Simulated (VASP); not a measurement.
```
CELL_PARAMETERS angstrom
      5.40891     0.00000     0.00000
      0.00000     5.40891     0.00000
      0.00000     0.00000     5.40891
ATOMIC_POSITIONS crystal
  Ho 0.00000 0.00000 0.00000
  Br 0.50000 0.00000 0.00000
  Br 0.00000 0.00000 0.50000
  Br 0.00000 0.50000 0.00000
```
Starting moments (μB, in the order of the record's atoms Ho Br Br Br): 4.0 0.0 0.0 0.0.

These are PBE GGA, VASP's PBE PAW potentials (set 64) (plane waves; VASP) values and carry that method's errors. Settings: 300 eV cut-off, 3×3×3 Γ-centred mesh, Gaussian smearing of 0.10 eV, potentials Ho Br.

At this cut-off the stress carries a Pulay error, which pulls relaxed volumes low. Energy and stress use the plane-wave basis of the starting cell. Only Ho was given a starting moment, and with one Ho per cell the order is ferromagnetic; other spin orders were not tried in this run. Without spin–orbit coupling, the overall sign of the moment has no meaning.

Question: The ions, cell shape and volume are relaxed. Which structure does the run end with?

Answer: 
```
CELL_PARAMETERS angstrom
      5.57582     0.00000     0.00000
      0.00000     5.57582     0.00000
      0.00000     0.00000     5.57582
ATOMIC_POSITIONS crystal
  Ho 0.00000 0.00000 0.00000
  Br 0.50000 0.00000 0.00000
  Br 0.00000 0.00000 0.50000
  Br 0.00000 0.50000 0.00000
```
Space group Pm-3m (221), at a tolerance of 0.03 Å. The cell ends with -4.00 μB, on the sites -3.74 -0.05 -0.05 -0.05 μB.

Question: How do energy and volume change from the first to the last step?

Answer: The energy (σ→0) changes by -36.9 meV/atom and the volume by +9.5 %, in 4 ionic steps. The run warned that electronic self-consistency was not reached within the limit of 100 iterations during the relaxation, so these values are less certain than the settings suggest.

The structure was generated: HoBr3 was put into an ordered model structure, which need not be its known phase. This run relaxes it. Symmetry was kept, so distortions that lower it aren't found. The run is one of a series of settings (EDIFFG = -0.01, IBRION = 2, ISIF = 3, NSW = 50 against the base run), some of them coarse on purpose.
